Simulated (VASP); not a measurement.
Method: PBE GGA, VASP's PBE PAW potentials (set 64) (plane waves; VASP).

Input for VASP

**INCAR**
```
SYSTEM  =  HgS
PREC  =  Accurate; ENCUT  =  520; LREAL  =  .False.
LASPH  =  .True.
EDIFF  =  1E-6; NELM  =  100; ALGO  =  Normal
LMAXMIX  =  6
ISMEAR  =  0; SIGMA  =  0.05
GGA  =  PE
LWAVE  =  .False.; LCHARG  =  .True.
```

KPOINTS:
```
Automatic mesh
0
Gamma
7 7 7
0 0 0
```

POSCAR:
```
HgS
1
    0.0000000000     3.0002722793     3.0002722793
    3.0002722793     0.0000000000     3.0002722793
    3.0002722793     3.0002722793     0.0000000000
Hg S
1 1
Direct
  0.0000000000   0.0000000000   0.0000000000
  0.2500000000   0.2500000000   0.2500000000
```

POTCAR, in this order: Hg S (PBE.64 set). Program: vasp_std.

Output of the run:

File OSZICAR:
```
       N       E                     dE             d eps       ncg     rms          rms(c)
DAV:   1     0.112953381914E+03    0.11295E+03   -0.89545E+03   528   0.124E+03
DAV:   2    -0.131193378795E-01   -0.11297E+03   -0.10684E+03   585   0.280E+02
DAV:   3    -0.496366817506E+01   -0.49505E+01   -0.49262E+01   620   0.612E+01
DAV:   4    -0.500285554710E+01   -0.39187E-01   -0.39175E-01   590   0.565E+00
DAV:   5    -0.500346522994E+01   -0.60968E-03   -0.60968E-03   635   0.701E-01    0.925E+00
DAV:   6    -0.456099314386E+01    0.44247E+00   -0.94779E-01   775   0.149E+01    0.717E+00
DAV:   7    -0.455600729860E+01    0.49858E-02   -0.17441E-01   525   0.342E+00    0.345E+00
DAV:   8    -0.455423245820E+01    0.17748E-02   -0.19277E-02   580   0.204E+00    0.276E-01
DAV:   9    -0.455382360299E+01    0.40886E-03   -0.31617E-03   595   0.935E-01    0.911E-02
DAV:  10    -0.455385749050E+01   -0.33888E-04   -0.28565E-04   555   0.209E-01    0.738E-02
DAV:  11    -0.455386172879E+01   -0.42383E-05   -0.21280E-05   605   0.376E-02    0.781E-02
DAV:  12    -0.455386209310E+01   -0.36432E-06   -0.31120E-07   330   0.494E-03
   1 F= -.45538621E+01 E0= -.45537497E+01  d E =-.224874E-03
```

File OUTCAR:
```
------------------------ aborting loop because EDIFF is reached ----------------------------------------
  FORCE on cell =-STRESS in cart. coord.  units (eV):
  Direction    XX          YY          ZZ          XY          YZ          ZX
  --------------------------------------------------------------------------------------
  Total        0.0379898      0.0379898      0.0379898      0.0000000      0.0000000     -0.0000000
  in kB        1.1268488      1.1268488      1.1268488      0.0000000      0.0000000     -0.0000000
  external PRESSURE =       1.1268488 kB  Pullay stress =       0.0000000 kB
  volume of cell :       54.01
      direct lattice vectors                 reciprocal lattice vectors
     0.000000000  3.000272279  3.000272279    -0.166651541  0.166651541  0.166651541
     3.000272279  0.000000000  3.000272279     0.166651541 -0.166651541  0.166651541
     3.000272279  3.000272279  0.000000000     0.166651541  0.166651541 -0.166651541
  FREE ENERGIE OF THE ION-ELECTRON SYSTEM (eV)
  ---------------------------------------------------
  free  energy   TOTEN  =        -4.5538620931 eV

  energy  without entropy=       -4.5536372190  energy(sigma->0) =       -4.55374966
```
(Selected blocks of OUTCAR.)

The compound is HgS in the zinc blende structure, metacinnabar; cinnabar is the stable form. It was relaxed first, which changed the volume by +8 %.
